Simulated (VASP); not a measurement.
These are PBE GGA, VASP's PBE PAW potentials (set 64) (plane waves; VASP) values and carry that method's errors.

Input for VASP

File POSCAR:
```
PtTe2
1
    2.0553000000    -3.5598840000     0.0000000000
    2.0553000000     3.5598840000     0.0000000000
    0.0000000000     0.0000000000     5.3244000000
Te Pt
2 1
Direct
  0.3333330000   0.6666670000   0.2540000000
  0.6666670000   0.3333330000   0.7460000000
  0.0000000000   0.0000000000   0.0000000000
```

INCAR:
```
SYSTEM = PtTe2
PREC = Accurate
ENCUT = 400
EDIFF = 1E-6
NELM = 100
ALGO = Normal
LREAL = .FALSE.
LASPH = .TRUE.
ISMEAR = 1
SIGMA = 0.1
GGA = PE
LMAXMIX = 6
LWAVE = .FALSE.
LCHARG = .FALSE.
ISIF = 2
KSPACING = 0.4
KGAMMA = .TRUE.
```

POTCAR, in this order: Te Pt (PBE.64 set). Program: vasp_std.

Question: What will the output report for the number of irreducible k-points (NKPTS), number of bands (NBANDS), largest plane-wave count, number of space-group operations, FFT grid (NGX, NGY, NGZ)?

Answer: 
number of irreducible k-points (NKPTS): 12
number of bands (NBANDS): 15
largest plane-wave count: 1430
number of space-group operations: 12
FFT grid (NGX, NGY, NGZ): 28 × 28 × 36

The compound is PtTe2 in the 1T layered structure. The cell was not relaxed at this level. The run is one of a series of settings (KGAMMA = .TRUE., KSPACING = 0.4, KPOINTS file removed against the base run), some of them coarse on purpose.
